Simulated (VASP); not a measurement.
Level of theory: TPSS meta-GGA, VASP's PBE PAW potentials (set 64) (plane waves; VASP 6.6.1).

A VASP calculation is set up with these files.

**INCAR**
```
SYSTEM = YN
PREC = Accurate
ENCUT = 520
EDIFF = 1E-7
NELM = 100
ALGO = Normal
LREAL = .FALSE.
LASPH = .TRUE.
ISMEAR = 0
SIGMA = 0.05
METAGGA = TPSS
LMIXTAU = .TRUE.
LMAXMIX = 4
LWAVE = .FALSE.
LCHARG = .FALSE.
ISIF = 2
```

File KPOINTS:
```
Automatic mesh
0
Gamma
9 9 9
0 0 0
```

File POSCAR:
```
YN
3.5325860
  0.0000000000   0.7071068762   0.7071068762
  0.7071068762   0.0000000000   0.7071068762
  0.7071068762   0.7071068762   0.0000000000
Y N
1 1
Cartesian
  0.0000000000   0.0000000000   0.0000000000
  0.7071068762   0.7071068762   0.7071068762
```

POTCAR, in this order: Y_sv N (PBE.64 set). Program: vasp_std.

The run wrote:

File OSZICAR:
```
       N       E                     dE             d eps       ncg     rms          rms(c)
DAV:   1     0.728839001954E+02    0.72884E+02   -0.10581E+04   840   0.178E+03
DAV:   2    -0.107344891764E+02   -0.83618E+02   -0.76798E+02  1076   0.303E+02
DAV:   3    -0.155158645465E+02   -0.47814E+01   -0.47024E+01  1132   0.686E+01
DAV:   4    -0.156485817678E+02   -0.13272E+00   -0.13265E+00  1064   0.111E+01
DAV:   5    -0.156518718887E+02   -0.32901E-02   -0.32892E-02  1096   0.153E+00    0.625E+01
DAV:   6    -0.285516289617E+02   -0.12900E+02   -0.93587E+01   868   0.107E+02    0.201E+01
DAV:   7    -0.286369869152E+02   -0.85358E-01   -0.33239E+00  1048   0.197E+01    0.105E+01
DAV:   8    -0.288745934454E+02   -0.23761E+00   -0.81112E-01  1092   0.114E+01    0.181E+00
DAV:   9    -0.289237922945E+02   -0.49199E-01   -0.26445E-01  1152   0.587E+00    0.193E+00
DAV:  10    -0.288456040681E+02    0.78188E-01   -0.23102E-01   984   0.425E+00    0.130E+00
DAV:  11    -0.289263333296E+02   -0.80729E-01   -0.12243E-01   968   0.377E+00    0.202E-01
DAV:  12    -0.289336025944E+02   -0.72693E-02   -0.12282E-02  1152   0.118E+00    0.861E-02
DAV:  13    -0.289334394782E+02    0.16312E-03   -0.49099E-04  1068   0.235E-01    0.748E-02
DAV:  14    -0.289350899704E+02   -0.16505E-02   -0.92467E-04  1016   0.325E-01    0.654E-02
DAV:  15    -0.289351311547E+02   -0.41184E-04   -0.70572E-05  1280   0.938E-02    0.163E-02
DAV:  16    -0.289351403107E+02   -0.91560E-05   -0.31543E-06   952   0.173E-02    0.189E-02
DAV:  17    -0.289351418591E+02   -0.15483E-05   -0.22675E-06  1132   0.918E-03    0.131E-02
DAV:  18    -0.289351416483E+02    0.21076E-06   -0.23071E-06  1248   0.102E-02    0.205E-03
DAV:  19    -0.289351413885E+02    0.25980E-06   -0.16222E-07   704   0.479E-03    0.899E-04
DAV:  20    -0.289351411654E+02    0.22311E-06   -0.36697E-08   480   0.209E-03    0.767E-04
DAV:  21    -0.289351415334E+02   -0.36804E-06   -0.23874E-08   452   0.143E-03    0.412E-04
DAV:  22    -0.289351414760E+02    0.57438E-07   -0.10342E-08   456   0.963E-04
   1 F= -.28935141E+02 E0= -.28935141E+02  d E =-.128001E-08
```

**OUTCAR**
```
------------------------ aborting loop because EDIFF is reached ----------------------------------------
  FORCE on cell =-STRESS in cart. coord.  units (eV):
  Direction    XX          YY          ZZ          XY          YZ          ZX
  --------------------------------------------------------------------------------------
  Total       -1.6533265     -1.6533265     -1.6533265     -0.0000000      0.0000000      0.0000000
  in kB      -84.9778613    -84.9778613    -84.9778613     -0.0000000      0.0000000      0.0000000
  external PRESSURE =     -84.9778613 kB  Pullay stress =       0.0000000 kB
  volume of cell :       31.17
      direct lattice vectors                 reciprocal lattice vectors
     0.000000000  2.497915851  2.497915851    -0.200166871  0.200166871  0.200166871
     2.497915851  0.000000000  2.497915851     0.200166871 -0.200166871  0.200166871
     2.497915851  2.497915851  0.000000000     0.200166871  0.200166871 -0.200166871
 POSITION                                       TOTAL-FORCE (eV/Angst)
 -----------------------------------------------------------------------------------
      0.00000      0.00000      0.00000         0.000000      0.000000      0.000000
      2.49792      2.49792      2.49792        -0.000000     -0.000000     -0.000000
 -----------------------------------------------------------------------------------
    total drift:                                0.000000      0.000000      0.000000
  FREE ENERGIE OF THE ION-ELECTRON SYSTEM (eV)
  ---------------------------------------------------
  free  energy   TOTEN  =       -28.9351414760 eV

  energy  without entropy=      -28.9351414747  energy(sigma->0) =      -28.93514148
```
(Selected blocks of OUTCAR.)

The compound is YN in the rock salt structure. This cell is one point of a volume scan, at 1.06 of the reference volume.
